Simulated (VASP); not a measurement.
Input of a VASP 6.6.1 run:

File INCAR:

```
SYSTEM = Si2B2Te
PREC = Accurate ; ENCUT = 600
EDIFF = 1E-6 ; ISMEAR = 0
SIGMA = 0.1 ; LREAL = .FALSE.
LASPH = .TRUE. ; NELM = 100
ALGO = Normal ; ISIF = 3
LWAVE = .FALSE. ; LCHARG = .FALSE.
GGA = PE ; IBRION = 2
NSW = 90 ; EDIFFG = -0.04
```

The input KPOINTS:

```
Automatic mesh
0
G
  6 6 6
  0 0 0
```

File POSCAR:

```
Si2B2Te
1.0
   -2.0018292400      2.0018292400      4.8448001200
    2.0018292400     -2.0018292400      4.8448001200
    2.0018292400      2.0018292400     -4.8448001200
Si B Te
2 2 1
Direct
    0.3840000000      0.3840000000      0.0000000000
    0.6160000000      0.6160000000      0.0000000000
    0.7500000000      0.2500000000      0.5000000000
    0.2500000000      0.7500000000      0.5000000000
    0.0000000000      0.0000000000      0.0000000000
```

Potentials or basis: VASP PAW PBE potentials, release 64 (Si, B, Te).

Command:

```console
$ cat potpaw_PBE.64/Si/POTCAR potpaw_PBE.64/B/POTCAR potpaw_PBE.64/Te/POTCAR > POTCAR
$ mpirun -np 1 vasp_std > vasp.out
```

Task: Predict the relaxed cell.

Result: a = 5.367 Å, b = 5.367 Å, c = 5.367 Å, α = 137.16°, β = 137.16°, γ = 62.19°.

Task: Predict the space group after relaxing (to 0.05 Å).

Result: I4/mmm (No. 139).

Task: Estimate the band gap on the k mesh.

Result: None (metal or under the smearing width).

Task: Estimate the relaxed volume.

Result: 14.13 Å³/atom.

Forces on the atoms (eV/Å):
```
Si   0.000  0.000  0.033
Si   0.000  0.000 -0.033
B    0.000  0.000  0.000
B    0.000  0.000  0.000
Te   0.000  0.000  0.000
```

Caveat: the k mesh is coarse (spacing up to 0.37 Å⁻¹), so the values aren't converged. The run has no spin-orbit coupling, so splittings on Te are missing.

Time and hardware: the PBE cell relaxation behind this (5 atoms in its input) needed 2.4 min of wall time on one MPI rank of Intel Xeon 6975P-C (Granite Rapids). The host was shared, so the time is rough.
